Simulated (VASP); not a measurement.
# SnPb in VASP: single point with PBE+D3(BJ)

Aim: the single point of SnPb with PBE+D3(BJ).

All numbers are computed with VASP 6.6.1; they aren't measurements. Logs are shortened: lines on timing, memory, paths and dates and some standing lists are left out, and cuts for length are marked.

### 1 The undisturbed slab

The cell holds a slab with vacuum, 2 atoms: a = 4.774 Å, b = 4.774 Å, c = 28.000 Å, α = 90.00°, β = 90.00°, γ = 120.00°.

The cell was built by a generator and needn't be a form met in nature.

### 2 Single point, PBE+D3(BJ) (biaxial strain +0.040, atoms relaxed)

File INCAR:

```
SYSTEM = SnPb
PREC     = Accurate       ! precision mode
ENCUT    = 520            ! plane-wave cutoff, eV
EDIFF    = 1E-7           ! SCF threshold, eV
ISMEAR   = 0              ! smearing method
SIGMA    = 0.1            ! smearing width, eV
LREAL    = .FALSE.        ! projectors in reciprocal space
LASPH    = .TRUE.         ! aspherical terms in the spheres
NELM     = 100            ! most SCF steps
ALGO     = Fast           ! electronic algorithm
ISIF     = 2              ! what is computed and relaxed
LWAVE    = .FALSE.        ! write WAVECAR
LCHARG   = .FALSE.        ! write CHGCAR
LDIPOL   = .TRUE.       
IDIPOL   = 3            
DIPOL    = 0.5 0.5 0.500
GGA      = PE             ! functional
IVDW     = 12             ! dispersion correction
NBANDS   = 21             ! bands
```

File KPOINTS:

```
regular mesh
0
G
  12 12 1
  0 0 0
```

File POSCAR:

```
SnPb
1.0
    4.9653314245      0.0000000000      0.0000000000
   -2.4826657122      4.3001031518      0.0000000000
    0.0000000000      0.0000000000     28.0000000000
Sn Pb
1 1
Direct
    0.3333333333      0.6666666667      0.5148779441
    0.6666666667      0.3333333333      0.4851220559
```

Potentials or basis: VASP PAW PBE potentials, release 64 (Sn_d, Pb_d).

Run with:

```sh
$ cat potpaw_PBE.64/Sn_d/POTCAR potpaw_PBE.64/Pb_d/POTCAR > POTCAR
$ mpirun -np 1 vasp_std > vasp.out
```

OUTCAR:

```text
SYSTEM = SnPb
   PREC = Accurate
   ENCUT = 520
   EDIFF = 1E-7
   ISMEAR = 0
   LREAL = .FALSE.
   LASPH = .TRUE.
   NELM = 100
   ISIF = 2
   GGA = PE
   IVDW = 12
 IVDW          = 12

 ion  position               nearest neighbor table
   1  0.333  0.667  0.515-   2 2.99   2 2.99   2 2.99
   2  0.667  0.333  0.485-   1 2.99   1 2.99   1 2.99

  LATTYP: Found a hexagonal cell.
 ALAT       =     4.9653314245
 C/A-ratio  =     5.6390999122

  Lattice vectors:

 A1 = (   4.9653314245,   0.0000000000,   0.0000000000)
 A2 = (  -2.4826657122,   4.3001031518,   0.0000000000)
 A3 = (   0.0000000000,   0.0000000000,  28.0000000000)

Analysis of symmetry for initial positions (statically):
=====================================================================
 Subroutine PRICEL returns:
 Original cell was already a primitive cell.

 Routine SETGRP: Setting up the symmetry group for a
 hexagonal supercell.

 Subroutine GETGRP returns: Found  6 space group operations
 (whereof  6 operations were pure point group operations)
 out of a pool of 24 trial point group operations.

The static configuration has the point symmetry C_3v.

Analysis of symmetry for dynamics (positions and initial velocities):
=====================================================================
 Subroutine PRICEL returns:
 Original cell was already a primitive cell.

 Routine SETGRP: Setting up the symmetry group for a
 hexagonal supercell.

 Subroutine GETGRP returns: Found  6 space group operations
 (whereof  6 operations were pure point group operations)
 out of a pool of 24 trial point group operations.

The dynamic configuration has the point symmetry C_3v.

 Subroutine INISYM returns: Found  6 space group operations
 (whereof  6 operations are pure point group operations),
 and found     1 'primitive' translations

----------------------------------------------------------------------------------------

                                     Primitive cell

  volume of cell :     597.8402

  direct lattice vectors                    reciprocal lattice vectors
     4.965331425  0.000000000  0.000000000     0.201396425  0.116276280  0.000000000
    -2.482665712  4.300103152  0.000000000     0.000000000  0.232552561  0.000000000
     0.000000000  0.000000000 28.000000000     0.000000000  0.000000000  0.035714286

  length of vectors
     4.965331425  4.965331424 28.000000000     0.232552561  0.232552561  0.035714286

  position of ions in fractional coordinates (direct lattice)
     0.333333333  0.666666667  0.514877944
     0.666666667  0.333333333  0.485122056

  ion indices of the primitive-cell ions
   primitive index   ion index
                 1           1
                 2           2

----------------------------------------------------------------------------------------

 KPOINTS: regular mesh

Automatic generation of k-mesh.
 Grid dimensions read from file:
 generate k-points for:   12   12    1

 Generating k-lattice:

  Cartesian coordinates                     Fractional coordinates (reciprocal lattice)
     0.016783035  0.009689690  0.000000000     0.083333333  0.000000000  0.000000000
     0.000000000  0.019379380  0.000000000     0.000000000  0.083333333  0.000000000
     0.000000000  0.000000000  0.035714286     0.000000000  0.000000000  1.000000000

  Length of vectors
     0.019379380  0.019379380  0.035714286

  Shift w.r.t. Gamma in fractional coordinates (k-lattice)
     0.000000000  0.000000000  0.000000000

 Subroutine IBZKPT returns following result:
 ===========================================

 Found     19 irreducible k-points:

 Following reciprocal coordinates:
            Coordinates               Weight
  0.000000  0.000000  0.000000      1.000000
  0.083333 -0.000000  0.000000      6.000000
  0.166667  0.000000  0.000000      6.000000
  0.250000  0.000000  0.000000      6.000000
  0.333333  0.000000  0.000000      6.000000
  0.416667  0.000000  0.000000      6.000000
[... 11 lines left out ...]
  0.333333  0.250000  0.000000     12.000000
  0.333333  0.333333  0.000000      2.000000
   k-points           NKPTS =     19   k-points in BZ     NKDIM =     19   number of bands    NBANDS=     21
   number of dos      NEDOS =    301   number of ions     NIONS =      2
   total plane-waves  NPLWV = 336000
   dimension x,y,z NGX =    40 NGY =   40 NGZ =  210
   dimension x,y,z NGXF=    80 NGYF=   80 NGZF=  420
   ions per type =               1   1
   NGX,Y,Z   is equivalent  to a cutoff of  13.39, 13.39, 12.47 a.u.
   NGXF,Y,Z  is equivalent  to a cutoff of  26.79, 26.79, 24.94 a.u.
 SYSTEM =  SnPb
   PREC   = accura    normal or accurate (medium, high low for compatibility)
   ISTART =      0    job   : 0-new  1-cont  2-samecut
   ICHARG =      2    charge: 1-file 2-atom 10-const
   ISPIN  =      1    spin polarized calculation?
   LNONCOLLINEAR =      F non collinear calculations
   LSORBIT =      F    spin-orbit coupling
   LASPH  =      T    aspherical Exc in radial PAW
   ENCUT  =  520.0 eV  38.22 Ry    6.18 a.u.   9.23  9.23 52.06*2*pi/ulx,y,z
   NELM   =    100;   NELMIN=  2; NELMDL= -5     # of ELM steps
   EDIFF  = 0.1E-06   stopping-criterion for ELM
   LREAL  =      F    real-space projection
   EDIFFG = 0.1E-05   stopping-criterion for IOM
   NSW    =      0    number of steps for IOM
   IBRION =     -1    ionic relax: 0-MD 1-quasi-New 2-CG
   NFREE  =      0    steps in history (QN), initial steepest desc. (CG)
   ISIF   =      2    stress and relaxation
   ISYM   =      2    0-nonsym 1-usesym 2-fastsym
   POTIM  = 0.5000    time-step for ionic-motion
   TEBEG  =    0.0;   TEEND  =   0.0 temperature during run
   PSTRESS=    0.0 pullay stress
   NELECT =      28.0000    total number of electrons
   NUPDOWN=      -1.0000    fix difference up-down
   EMIN   =  10.00;   EMAX   =-10.00  energy-range for DOS
   EFERMI =   0.00;   METHOD = LEGACY
   ISMEAR =     0;   SIGMA  =   0.10  broadening in eV -4-tet -1-fermi 0-gaus
   EFERMI_NEDOS =   21; number of points for ismear=-14 and -15
   IALGO  =     68    algorithm
   IMIX   =      4    mixing-type and parameters
     AMIX     =   0.40;   BMIX     =  1.00
     AMIX_MAG =   1.60;   BMIX_MAG =  1.00
  volume/ion in A,a.u.               =     298.92      2017.21
  Fermi-wavevector in a.u.,A,eV,Ry     =   0.590109  1.115145  4.737943  0.348229
  Thomas-Fermi vector in A             =   1.638023
   LORBIT       =      0    0 simple, 1 ext, 2 COOP (PROOUT), +10 PAW based schemes
   GGA     = PE    functional components
   LHFCALC =     F    Hartree Fock is set to
   AEXX    =    0.0000 exact exchange contribution
   IVDW    =    12    specifies the selected vdW correction
   LEPSILON=     F    determine dielectric tensor
   LRPA    =     F    only Hartree local field effects (RPA)
 non-spin polarized calculation
 RMM-DIIS sequential band-by-band and
 Gauss-broadening in eV      SIGMA  =   0.10
  energy-cutoff  :      520.00
  volume of cell :      597.84
 maximum number of plane-waves:     16119
 NGX is ok and might be reduce to    40
   NGX = 19   NGY = 19   NGZ =105

 dipolmoment           0.000000      0.000000     -0.000000 electrons x Angstroem

 number of electron      27.9999999 magnetization

 dipolmoment           0.000000      0.000000      0.023577 electrons x Angstroem

 Free energy of the ion-electron system (eV)
  ---------------------------------------------------
  ext. energy  EPLUGINS =         0.00000000
  ---------------------------------------------------
  free energy    TOTEN  =        -6.33000091 eV

  energy without entropy =       -6.32875352  energy(sigma->0) =       -6.32937721

 E-fermi :  -3.0428     XC(G=0):  -1.5717

 val. band max:       -3.3050306090   @ k =   0.0000   0.0000   0.0000
 cond. band min:      -2.9994136435   @ k =   0.3333   0.3333   0.0000
 fundamental gap:      0.3056169655
 Fermi energy:        -3.0428051185

 k-point     1 :       0.0000    0.0000    0.0000
  band No.  band energies     occupation
      1     -24.3570      2.00000
      2     -24.3294      2.00000
      3     -24.3294      2.00000
      4     -24.2662      2.00000
      5     -24.2662      2.00000
      6     -19.7940      2.00000
[... 13 lines left out ...]
     20       1.0179      0.00000
     21       1.2590      0.00000

 k-point     2 :       0.0833   -0.0000    0.0000
  band No.  band energies     occupation
      1     -24.3569      2.00000
      2     -24.3295      2.00000
      3     -24.3294      2.00000
      4     -24.2663      2.00000
      5     -24.2661      2.00000
      6     -19.7932      2.00000
[... 13 lines left out ...]
     20       1.0717      0.00000
     21       1.3164      0.00000

 k-point     3 :       0.1667    0.0000    0.0000
  band No.  band energies     occupation
      1     -24.3568      2.00000
      2     -24.3297      2.00000
      3     -24.3293      2.00000
      4     -24.2666      2.00000
      5     -24.2660      2.00000
      6     -19.7910      2.00000
[... 13 lines left out ...]
     20       1.1959      0.00000
     21       1.4596      0.00000
[... 337 lines left out ...]
 k-point    18 :       0.3333    0.2500    0.0000
  band No.  band energies     occupation
      1     -24.3564      2.00000
      2     -24.3306      2.00000
      3     -24.3289      2.00000
      4     -24.2685      2.00000
      5     -24.2648      2.00000
      6     -19.7786      2.00000
[... 13 lines left out ...]
     20       2.6590      0.00000
     21       3.1019      0.00000

 k-point    19 :       0.3333    0.3333    0.0000
  band No.  band energies     occupation
      1     -24.3564      2.00000
      2     -24.3307      2.00000
      3     -24.3289      2.00000
      4     -24.2686      2.00000
      5     -24.2647      2.00000
      6     -19.7777      2.00000
[... 13 lines left out ...]
     20       2.5563      0.00000
     21       2.6967      0.00000

------------------------ aborting loop because EDIFF is reached ----------------------------------------

 vacuum level on the upper side and lower side of the slab       (xc-potential included)         0.092        -0.105

 Edisp (eV)   -0.28410

 E8    (eV) :    -0.1496

  FORCE on cell =-STRESS in cart. coord.  units (eV):
  Direction    XX          YY          ZZ          XY          YZ          ZX
  --------------------------------------------------------------------------------------
  -------------------------------------------------------------------------------------
  Total      -1.53106    -1.53106    -0.02829    -0.00000     0.00000    -0.00000
  in kB      -4.10315    -4.10315    -0.07581    -0.00000     0.00000    -0.00000
  external pressure =       -2.76 kB  Pullay stress =        0.00 kB

 VOLUME and BASIS-vectors are now :
 -----------------------------------------------------------------------------
  energy-cutoff  :      520.00
  volume of cell :      597.84
      direct lattice vectors                 reciprocal lattice vectors
     4.965331425  0.000000000  0.000000000     0.201396425  0.116276280  0.000000000
    -2.482665712  4.300103152  0.000000000     0.000000000  0.232552561  0.000000000
     0.000000000  0.000000000 28.000000000     0.000000000  0.000000000  0.035714286

 POSITION                                       TOTAL-FORCE (eV/Angst)
 -----------------------------------------------------------------------------------
     -0.00000      2.86674     14.41658         0.000000     -0.000000     -0.002101
      2.48267      1.43337     13.58342        -0.000000      0.000000      0.002101
 -----------------------------------------------------------------------------------
    total drift:                               -0.000001      0.000001      0.000195

  FREE ENERGIE OF THE ION-ELECTRON SYSTEM (eV)
  ---------------------------------------------------
  free  energy   TOTEN  =        -6.6141059016 eV

  energy  without entropy=       -6.6128585148  energy(sigma->0) =       -6.61348221

 vacuum level on the upper side and lower side of the slab         1.216         1.016
```

It took 8.5 min on 1 thread of Intel Xeon Platinum 8259CL at 2.50GHz (Skylake/Cascade Lake), shared host; peak memory 0.81 GiB.

What came out:

| Item | Value |
| --- | --- |
| Free energy | -6.6141 eV |
| Band gap on the k mesh | none (metal or under the smearing width) |
| Dispersion energy per atom | -0.142 eV |

Forces in eV/Å, atoms in the order of the input:
```
Sn   0.000  0.000 -0.002
Pb   0.000  0.000  0.002
```

Levels at points of the mesh, in eV from the Fermi level:
```csv
k point,band 10,band 11,band 12,band 13,band 14,band 15,band 16,band 17,band 18,band 19
"(0.00, 0.00, 0.00)",-16.66,-9.51,-4.12,-0.41,-0.26,-0.26,2.11,3.08,3.08,3.92
"(0.50, 0.00, 0.00)",-16.65,-8.42,-6.43,-1.32,-0.91,0.63,1.26,4.44,5.21,5.25
```

Spin-orbit coupling is left out, which matters for the levels of Pb.
